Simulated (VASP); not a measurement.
**SiPbO3 (distorted cubic perovskite): one LDA single-point calculation in two programs**

```
Pb Si O
1.0
     3.70530    0.01640    0.06280
     0.01640    3.60370    0.03590
     0.06280    0.03590    3.79770
Pb Si O
1 1 3
Direct
  0.00380 0.01240 0.01470
  0.47950 0.51540 0.46890
  0.48020 0.48820 0.98080
  0.50160 0.98830 0.50840
  0.99360 0.50660 0.48940
```

The two codes use different PAW datasets and cutoffs. VASP's cell holds 36 valence electrons and the unnamed code's 36. LDA means the Perdew–Zunger form with relativistic exchange in VASP and the Perdew–Wang form in the unnamed code. The unnamed code's stress includes a Pulay correction; VASP's doesn't.

Cutoffs: 520 eV in VASP, 420 eV in the unnamed code. k meshes: 6×6×6 and 6×6×6.

```
                                              VASP    unnamed
gap between bands v and c on the k mesh    1.26 eV    1.31 eV
         least direct gap on the k mesh    2.62 eV    2.66 eV
                               pressure   -1.6 GPa   -2.3 GPa
                          largest force  1.42 eV/Å  1.37 eV/Å
```

Forces (eV/Å), VASP:

```csv
atom,Fx,Fy,Fz
Pb,-0.351,0.029,-0.863
Si,0.381,-0.875,0.811
O,0.337,0.178,1.022
O,-0.351,1.111,-0.804
O,-0.015,-0.442,-0.167
```

unnamed code:

```json
{"atom": "Pb", "Fx": "-0.341", "Fy": "0.032", "Fz": "-0.845"}
{"atom": "Si", "Fx": "0.350", "Fy": "-0.819", "Fz": "0.790"}
{"atom": "O", "Fx": "0.332", "Fy": "0.178", "Fz": "1.038"}
{"atom": "O", "Fx": "-0.352", "Fy": "1.046", "Fz": "-0.809"}
{"atom": "O", "Fx": "0.011", "Fy": "-0.437", "Fz": "-0.174"}
```

Cost: the LDA single point behind this (5 atoms in its input) took 89 s of wall time on one MPI rank of Intel Xeon Platinum 8488C. The command was `mpirun -np 1 vasp_std`. The host was shared, so the time is rough.
